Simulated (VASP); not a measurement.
Data:

```yaml
crystal:
  lattice:
    - [3.83647, 0.00000, 0.00000]
    - [0.00000, 3.83647, 0.00000]
    - [0.00000, 0.00000, 3.83647]
  atoms:
    - { symbol: Tl, position: [0.00000, 0.00000, 0.00000] }
    - { symbol: Cl, position: [0.50000, 0.50000, 0.50000] }
```

The numbers are results of r2SCAN meta-GGA, VASP's PBE PAW potentials (set 64) (plane waves; VASP), not measurements. Run with 520 eV cut-off, 8×8×8 Γ-centred mesh, tetrahedra with Blöchl corrections, potentials Tl_d Cl.

Unless said otherwise, spin-orbit coupling is left out, though it shifts the bands of the heavy elements here.

Question: Give the energies of bands 7 to 13 at the high-symmetry points, in eV from the valence-band maximum.

Answer: 
```tsv
band	Γ	X	M	R
7	-4.48	-5.48	-3.30	-2.11
8	-1.60	-1.18	-3.05	-2.11
9	-1.60	-1.18	-3.05	-2.11
10	-1.60	0.00	-1.14	-2.10
11	8.36	2.53	5.31	2.95
12	8.36	7.07	5.31	2.95
13	8.38	7.07	9.00	2.95
```

The gap is direct, 2.53 eV, from the valence maximum at X to the conduction minimum at X.

The compound is TlCl in the CsCl type structure. It was relaxed first.
